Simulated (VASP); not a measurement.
Computed with PBE GGA with D4 dispersion, VASP's PBE PAW potentials (set 64) (plane waves; VASP).

Input for VASP

KPOINTS:
```
Automatic
0
gamma
  8 8 8
0 0 0
```

### INCAR
```
SYSTEM=Li2S
PREC=Accurate; ENCUT=520; LREAL=.False.
LASPH=.True.
EDIFF=1E-7; NELM=100; ALGO=Normal
ISMEAR=-5
GGA=PE; IVDW=13
ISIF=2
LWAVE=.False.; LCHARG=.True.; LORBIT=11
NEDOS=601
LEFG=.True.
```

File POSCAR:
```
Li2S
1
    0.0000000000     2.8193823647     2.8193823647
    2.8193823647     0.0000000000     2.8193823647
    2.8193823647     2.8193823647     0.0000000000
Li S
2 1
Direct
  0.2500000000   0.2500000000   0.2500000000
  0.7500000000   0.7500000000   0.7500000000
  0.0000000000   0.0000000000   0.0000000000
```

POTCAR, in this order: Li_sv S (PBE.64 set). Program: vasp_std.

The resulting files:

OSZICAR:
```
       N       E                     dE             d eps       ncg     rms          rms(c)
DAV:   1     0.400044674869E+02    0.40004E+02   -0.56771E+03   580   0.116E+03
DAV:   2    -0.651667751173E+01   -0.46521E+02   -0.45143E+02   726   0.198E+02
DAV:   3    -0.120610383610E+02   -0.55444E+01   -0.55273E+01  1028   0.571E+01
DAV:   4    -0.122829019812E+02   -0.22186E+00   -0.22168E+00   874   0.130E+01
DAV:   5    -0.122883741541E+02   -0.54722E-02   -0.54714E-02   884   0.178E+00    0.394E+00
DAV:   6    -0.119929524696E+02    0.29542E+00   -0.65154E-01   622   0.368E+00    0.303E+00
DAV:   7    -0.119777798661E+02    0.15173E-01   -0.19957E-01   836   0.222E+00    0.182E+00
DAV:   8    -0.119883149542E+02   -0.10535E-01   -0.32157E-02   764   0.126E+00    0.550E-01
DAV:   9    -0.119876387365E+02    0.67622E-03   -0.23793E-03   778   0.273E-01    0.197E-01
DAV:  10    -0.119882180574E+02   -0.57932E-03   -0.12476E-03   644   0.223E-01    0.112E-01
DAV:  11    -0.119882099647E+02    0.80927E-05   -0.64140E-05   848   0.595E-02    0.278E-02
DAV:  12    -0.119882158123E+02   -0.58476E-05   -0.10464E-05   650   0.232E-02    0.605E-03
DAV:  13    -0.119882154903E+02    0.32206E-06   -0.53115E-07   924   0.683E-03    0.549E-03
DAV:  14    -0.119882153149E+02    0.17538E-06   -0.11809E-07   558   0.326E-03    0.121E-03
DAV:  15    -0.119882153940E+02   -0.79105E-07   -0.37164E-08   352   0.192E-03
   1 F= -.12328952E+02 E0= -.12328952E+02  d E =0.000000E+00
```

OUTCAR:
```
------------------------ aborting loop because EDIFF is reached ----------------------------------------
  Edisp (eV):   -0.34074
  FORCE on cell =-STRESS in cart. coord.  units (eV):
  Direction    XX          YY          ZZ          XY          YZ          ZX
  --------------------------------------------------------------------------------------
  Total       0.00097     0.00097     0.00097    -0.00000    -0.00000     0.00000
  in kB       0.03476     0.03476     0.03476    -0.00000    -0.00000     0.00000
  external pressure =        0.03 kB  Pullay stress =        0.00 kB
  volume of cell :       44.82
      direct lattice vectors                 reciprocal lattice vectors
     0.000000000  2.819382365  2.819382365    -0.177343806  0.177343806  0.177343806
     2.819382365  0.000000000  2.819382365     0.177343806 -0.177343806  0.177343806
     2.819382365  2.819382365  0.000000000     0.177343806  0.177343806 -0.177343806
 POSITION                                       TOTAL-FORCE (eV/Angst)
 -----------------------------------------------------------------------------------
      1.40969      1.40969      1.40969        -0.000000     -0.000000      0.000000
      4.22907      4.22907      4.22907         0.000000      0.000000     -0.000000
      0.00000      0.00000      0.00000        -0.000000     -0.000000      0.000000
 -----------------------------------------------------------------------------------
    total drift:                                0.000000     -0.000000      0.000000
  FREE ENERGIE OF THE ION-ELECTRON SYSTEM (eV)
  ---------------------------------------------------
  free  energy   TOTEN  =       -12.3289516680 eV

  energy  without entropy=      -12.3289516680  energy(sigma->0) =      -12.32895167

 total charge

# of ion       s       p       d       tot
------------------------------------------
    1        2.023   0.061   0.000   2.083
    2        2.023   0.061   0.000   2.083
    3        1.301   2.505   0.000   3.806
--------------------------------------------------
tot          5.347   2.626   0.000   7.973

 Electric field gradients after diagonalization (V/A^2)
 (convention: |V_zz| > |V_xx| > |V_yy|)
----------------------------------------------------------------------
 ion       V_xx      V_yy      V_zz     asymmetry (V_yy - V_xx)/ V_zz
----------------------------------------------------------------------
   1      -0.006    -0.006     0.011       0.000
   2      -0.006    -0.006     0.011       0.000
   3       0.000     0.000    -0.001       0.000
```
(Selected blocks of OUTCAR.)

The compound is Li2S in the antifluorite structure. It was relaxed first.
